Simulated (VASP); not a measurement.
## TeAs4: single point with PBE

The system is TeAs4.

```
CELL_PARAMETERS angstrom
3.88460 4.14340 0.05055
3.92115 -4.17821 -0.08689
0.01632 -0.05877 -3.51795
ATOMIC_POSITIONS crystal
As 0.18924 0.81337 0.50567
As 0.81261 0.18665 0.49997
As 0.28286 0.28109 0.99383
As 0.71863 0.71637 0.99587
Te 0.00126 0.99369 0.00792
```

The cell was built by a generator and needn't be a form met in nature.

| Quantity | Value |
| --- | --- |
| Program | VASP 6.6.1 |
| Task | single point |
| Functional | PBE |
| Potentials or basis | VASP PAW PBE potentials, release 64 (As, Te) |
| Cutoff | 520 eV |
| k mesh | 3 × 3 × 5, shifted |
| Occupations | fermi-dirac, width 0.1 eV |
| Spin | no spin polarisation |

```json
{"Pressure": "37.8 GPa", "Largest force": "9.319 eV/Å", "Band gap on the k mesh": "none (metal or under the smearing width)"}
```

Forces in eV/Å, atoms in the order of the input:
```
As   0.132  8.120 -1.413
As   0.120 -7.180  0.649
As   8.139 -0.159  0.191
As  -9.313 -0.076  0.315
Te   0.922 -0.705  0.257
```

Stress tensor (GPa, compression positive):
```
49.80 -0.30 -0.67
-0.30 28.34 -3.66
-0.67 -3.66 35.23
```

Levels at points of the mesh, in eV from the Fermi level:
```tsv
k point	band 10	band 11	band 12	band 13	band 14	band 15	band 16	band 17
(0.50, 0.50, 0.00)	-2.15	-1.42	-1.39	-0.57	0.50	0.65	0.97	1.19
```

It took 25 s on 1 thread of Intel(R) Xeon(R) 6975P-C (Granite Rapids), with other jobs on the host, peak memory 0.24 GiB.

Caveat: the k mesh is coarse (spacing up to 0.37 Å⁻¹), so the values aren't converged; the pressure on the cell as given is tens of GPa; forces of over 1 eV/Å show positions far from the minimum, so gaps and moduli don't describe the material at rest. The run has no spin-orbit coupling, so splittings on Te are missing.
